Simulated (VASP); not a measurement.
All values below come from LDA (Ceperley-Alder, Perdew-Zunger), VASP's LDA PAW potentials (set 64) (plane waves; VASP).

Input for VASP

### POSCAR
```
Pt3Ti
1
    3.8349511375     0.0000000000    -0.0000000000
    0.0000000000     3.8349511375     0.0000000000
    0.0000000000     0.0000000000     3.8349511375
Ti Pt
1 3
Direct
  0.0000000000   0.0000000000   0.0000000000
  0.0000000000   0.5000000000   0.5000000000
  0.5000000000   0.0000000000   0.5000000000
  0.5000000000   0.5000000000   0.0000000000
```

### KPOINTS
```
Automatic mesh
0
Gamma
 8 8 8
0 0 0
```

INCAR:
```
SYSTEM = Pt3Ti
PREC = Accurate; ENCUT = 500; LREAL = .FALSE.
LASPH = .TRUE.
EDIFF = 1E-6; NELM = 100; ALGO = Normal
LMAXMIX = 6
ISMEAR = 1; SIGMA = 0.1
IBRION = 2; NSW = 40; ISIF = 3
EDIFFG = -0.02; PSTRESS = 100
LWAVE = .FALSE.; LCHARG = .FALSE.
```

POTCAR, in this order: Ti_sv Pt (LDA.64 set). Program: vasp_std.

Unless said otherwise, spin-orbit coupling is left out, though it shifts the bands of the heavy elements here.

Question: Estimate the energy per atom (σ→0) and band gap (on the k-mesh).

Answer: 
```
Quantity                                                     Value
------------------------  ----------------------------------------
energy per atom (σ→0)                               -8.642 eV/atom
band gap (on the k-mesh)  none (metal, semimetal or under 0.01 eV)
```

OSZICAR:
```
...
DAV:  11    -0.345692367552E+02   -0.19600E-02   -0.67501E-03  2317   0.711E-01    0.498E-01
DAV:  12    -0.345670686147E+02    0.21681E-02   -0.12147E-02  2377   0.709E-01    0.614E-02
DAV:  13    -0.345670582955E+02    0.10319E-04   -0.23187E-04  2046   0.116E-01    0.236E-02
DAV:  14    -0.345670717995E+02   -0.13504E-04   -0.18895E-04  2490   0.981E-02    0.421E-02
DAV:  15    -0.345670562894E+02    0.15510E-04   -0.41432E-05  2461   0.483E-02    0.137E-02
DAV:  16    -0.345670541418E+02    0.21476E-05   -0.93193E-06  2409   0.200E-02    0.247E-03
DAV:  17    -0.345670540919E+02    0.49866E-07   -0.30711E-07   938   0.424E-03
   1 F= -.31046841E+02 E0= -.31047064E+02  d E =-.310468E+02
```

The compound is Pt3Ti in the L1_2 structure. It was relaxed first under an external pressure of 10 GPa. As PSTRESS is set, F and E0 on the last OSZICAR line include the pressure-volume term (they are enthalpies), while the energy per atom above leaves it out.
